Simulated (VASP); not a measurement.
VASP runs on TiNbB4 (space group P6/mmm) share one base input (PBEsol GGA, plane waves, VASP's PBE PAW potentials (set 64)) and change the settings named in each case.

KPOINTS:
```
Automatic mesh
0
Gamma
10 10 4
0 0 0
```

POSCAR:
```
TiNbB4
1
    3.0870300000     0.0000000000     0.0000000000
   -1.5435150000     2.6734460000     0.0000000000
    0.0000000000     0.0000000000     6.5994300000
Ti Nb B
1 1 4
Direct
  0.0000000000   0.0000000000   0.5000000000
  0.0000000000   0.0000000000   0.0000000000
  0.3333330000   0.6666670000   0.7407700000
  0.6666670000   0.3333330000   0.2592300000
  0.6666670000   0.3333330000   0.7407700000
  0.3333330000   0.6666670000   0.2592300000
```

### INCAR
```
LREAL = .FALSE.   # projection in real space or not
PREC = Accurate
SIGMA = 0.1
ISIF = 2   # forces and stress, cell fixed
LWAVE = .FALSE.
LASPH = .TRUE.   # aspherical one-centre terms
GGA = PS   # PBEsol
LMAXMIX = 4   # l cut-off of mixed one-centre charges
EDIFF = 1E-6   # SCF stop (eV)
ALGO = Normal   # blocked Davidson
ENCUT = 400   # plane-wave cut-off (eV)
NELM = 100
LCHARG = .FALSE.
ISMEAR = -1   # Fermi-Dirac
SYSTEM = TiNbB4
```

POTCAR, in this order: Ti_sv Nb_sv B (PBE.64 set). Program: vasp_std.

| change | E(σ→0) (eV/atom) | pressure (GPa) | largest force (eV/Å) | −TS (eV) |
|---|---|---|---|---|
| base run | -8.8677 | -10.34 | 0.119 | -0.0545 |
| GGA removed, POTCAR Ti_sv Nb_sv B (LDA.64 set) | -9.2335 | -15.66 | 0.106 | -0.0548 |
| GGA_COMPAT = .FALSE., LNONCOLLINEAR = .TRUE., LSORBIT = .TRUE., MAGMOM = 0.0 0.0 0.0 0.0 0.0 0.0 0.0 0.0 0.0 0.0 0.0 0.0 0.0 0.0 0.0 0.0 0.0 0.0, program vasp_ncl | -8.8825 | -10.33 | 0.118 | -0.0545 |
| KPOINTS 6×6×3 Γ-centred mesh | -8.8729 | -10.37 | 0.113 | -0.0682 |
 Energies of different potentials or functionals have different zeros.  At 400 eV the pressure can carry a Pulay error.

Left out are runs that ran out of time, are held back, or changed the cell or the kind of run, fixed moments of cells without a moment, rows past the twelfth, gaps on odd meshes, pressures of charged cells and columns that move by less than the noise.

The structure comes from a computed database's TiNbB4 entry; how it stands against other phases isn't given here. The cell was not relaxed at this level, forces remain on its atoms, its lattice was scaled by up to 2.5 %. VASP warned that the highest band is occupied, so more bands are needed.
